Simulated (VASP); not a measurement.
VASP runs on HfB2 (AlB2 type) share one base input (PBE GGA, plane waves, VASP's PBE PAW potentials (set 64)) and change the settings named in each case.

File KPOINTS:
```
Regular mesh
0
G
10 10 8
0 0 0
```

### INCAR
```
SYSTEM  =  HfB2
PREC  =  Accurate; ENCUT  =  520; LREAL  =  .FALSE.
LASPH  =  .TRUE.
EDIFF  =  1E-6; NELM  =  100; ALGO  =  Normal
LMAXMIX  =  6
ISMEAR  =  1; SIGMA  =  0.1
GGA  =  PE
ISIF  =  2
LWAVE  =  .FALSE.; LCHARG  =  .FALSE.
```

### POSCAR
```
HfB2
1
    1.5700000000    -2.7193200000     0.0000000000
    1.5700000000     2.7193200000     0.0000000000
    0.0000000000     0.0000000000     3.4800000000
Hf B
1 2
Direct
  0.0000000000   0.0000000000   0.0000000000
  0.3333330000   0.6666670000   0.5000000000
  0.6666670000   0.3333330000   0.5000000000
```

POTCAR, in this order: Hf_pv B (PBE.64 set). Program: vasp_std.

```
change       electronic steps
-----------  ----------------
base run                   13
NBANDS = 9                 13
NBANDS = 10                13
NBANDS = 16                13
NBANDS = 24                13
```

The compound is HfB2 in the AlB2 type structure. The cell was not relaxed at this level.
